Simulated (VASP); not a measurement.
OSZICAR of a VASP run on ZrO$_{2}$ (fluorite):

### OSZICAR
```
       N       E                     dE             d eps       ncg     rms          rms(c)
DAV:   1     0.182304132837E+03    0.18230E+03   -0.14273E+04  2176   0.152E+03
DAV:   2    -0.270282230914E+02   -0.20933E+03   -0.20556E+03  2848   0.387E+02
DAV:   3    -0.348349738770E+02   -0.78068E+01   -0.78003E+01  3504   0.733E+01
DAV:   4    -0.349728488848E+02   -0.13788E+00   -0.13786E+00  2968   0.766E+00
DAV:   5    -0.349746105927E+02   -0.17617E-02   -0.17617E-02  2968   0.671E-01    0.227E+01
DAV:   6    -0.286141418057E+02    0.63605E+01   -0.38299E+01  2536   0.467E+01    0.894E+00
DAV:   7    -0.285353248980E+02    0.78817E-01   -0.16152E+00  2960   0.103E+01    0.553E+00
DAV:   8    -0.285006116930E+02    0.34713E-01   -0.19970E-01  2920   0.452E+00    0.489E-01
DAV:   9    -0.285019558548E+02   -0.13442E-02   -0.13494E-02  3256   0.896E-01    0.345E-01
DAV:  10    -0.285032935051E+02   -0.13377E-02   -0.43874E-03  2576   0.693E-01    0.127E-01
DAV:  11    -0.285033356787E+02   -0.42174E-04   -0.13756E-03  2864   0.307E-01    0.121E-01
DAV:  12    -0.285032866145E+02    0.49064E-04   -0.32651E-04  2312   0.138E-01    0.507E-03
DAV:  13    -0.285032880665E+02   -0.14520E-05   -0.80409E-06  2632   0.237E-02    0.358E-03
DAV:  14    -0.285032886677E+02   -0.60123E-06   -0.16258E-06  2232   0.104E-02
   1 F= -.28503289E+02 E0= -.28503289E+02  d E =-.285033E+02
       N       E                     dE             d eps       ncg     rms          rms(c)
DAV:   1    -0.285087249232E+02   -0.54369E-02   -0.24946E+00  2176   0.172E+01    0.309E-01
DAV:   2    -0.285134707377E+02   -0.47458E-02   -0.51083E-02  3088   0.231E+00    0.210E-01
DAV:   3    -0.285133278592E+02    0.14288E-03   -0.63951E-04  2880   0.238E-01    0.106E-01
DAV:   4    -0.285133304152E+02   -0.25560E-05   -0.23995E-04  3104   0.137E-01    0.232E-02
DAV:   5    -0.285133315291E+02   -0.11139E-05   -0.23143E-05  2344   0.426E-02    0.615E-03
DAV:   6    -0.285133317939E+02   -0.26479E-06   -0.15369E-06  2344   0.105E-02
   2 F= -.28513332E+02 E0= -.28513332E+02  d E =-.100431E-01
       N       E                     dE             d eps       ncg     rms          rms(c)
DAV:   1    -0.284749182062E+02    0.38413E-01   -0.21888E+01  2176   0.508E+01    0.686E-01
DAV:   2    -0.285228103917E+02   -0.47892E-01   -0.50500E-01  3016   0.705E+00    0.448E-01
DAV:   3    -0.285216926119E+02    0.11178E-02   -0.54666E-03  2824   0.690E-01    0.259E-01
DAV:   4    -0.285215598738E+02    0.13274E-03   -0.21156E-03  3104   0.418E-01    0.598E-02
DAV:   5    -0.285216015517E+02   -0.41678E-04   -0.19939E-04  2352   0.118E-01    0.360E-02
DAV:   6    -0.285216038583E+02   -0.23066E-05   -0.22919E-05  2712   0.506E-02    0.606E-03
DAV:   7    -0.285216042593E+02   -0.40097E-06   -0.49081E-06  2688   0.178E-02
   3 F= -.28521604E+02 E0= -.28521604E+02  d E =-.183156E-01
       N       E                     dE             d eps       ncg     rms          rms(c)
DAV:   1    -0.285210841944E+02    0.51966E-03   -0.49932E-01  2176   0.771E+00    0.959E-02
DAV:   2    -0.285220202601E+02   -0.93607E-03   -0.99737E-03  2864   0.103E+00    0.543E-02
DAV:   3    -0.285219991129E+02    0.21147E-04   -0.14009E-04  3064   0.105E-01    0.270E-02
DAV:   4    -0.285219984066E+02    0.70628E-06   -0.44933E-05  2960   0.601E-02    0.707E-03
DAV:   5    -0.285219988671E+02   -0.46046E-06   -0.39871E-06  2456   0.170E-02
   4 F= -.28521999E+02 E0= -.28521999E+02  d E =-.187102E-01
       N       E                     dE             d eps       ncg     rms          rms(c)
DAV:   1    -0.285207558929E+02    0.12425E-02   -0.41845E+00  2176   0.209E+01    0.286E-01
DAV:   2    -0.285268977696E+02   -0.61419E-02   -0.69827E-02  2984   0.266E+00    0.168E-01
DAV:   3    -0.285264882580E+02    0.40951E-03   -0.11292E-03  2768   0.307E-01    0.829E-02
DAV:   4    -0.285264359280E+02    0.52330E-04   -0.53538E-04  3136   0.201E-01    0.200E-02
DAV:   5    -0.285264414465E+02   -0.55185E-05   -0.43202E-05  2248   0.552E-02    0.143E-02
DAV:   6    -0.285264424482E+02   -0.10016E-05   -0.32176E-06  2720   0.186E-02    0.248E-03
DAV:   7    -0.285264424197E+02    0.28430E-07   -0.67164E-07  1416   0.736E-03
   5 F= -.28526442E+02 E0= -.28526442E+02  d E =-.444355E-02
       N       E                     dE             d eps       ncg     rms          rms(c)
DAV:   1    -0.285264248059E+02    0.17642E-04   -0.34970E-02  2192   0.191E+00    0.259E-02
DAV:   2    -0.285264752779E+02   -0.50472E-04   -0.57201E-04  3008   0.242E-01    0.155E-02
DAV:   3    -0.285264718049E+02    0.34730E-05   -0.89834E-06  2656   0.279E-02    0.743E-03
DAV:   4    -0.285264714480E+02    0.35687E-06   -0.46226E-06  3064   0.186E-02
   6 F= -.28526471E+02 E0= -.28526471E+02  d E =-.447258E-02
```

Problem. Which electronic solver shows in the log?

Solution. It is blocked Davidson (ALGO = Normal, or the opening steps of other solvers). The INCAR had ALGO = Normal.

Problem. Can the final energy be trusted as converged?

Solution. The calculation finished and met its thresholds. It stopped with EDIFF = 1E-6, NELM = 100, NSW = 40 and EDIFFG = -0.01 after 6 ionic steps (PBE GGA, plane waves, VASP's PBE PAW potentials (set 64)).

The compound is ZrO2 in the fluorite structure, the high-temperature cubic form, which is unstable at 0 K; the monoclinic form is the stable one. In the starting cell atoms are displaced from their ideal sites. This run relaxes the ions in a fixed cell. Symmetry was kept, so distortions that lower it aren't found.
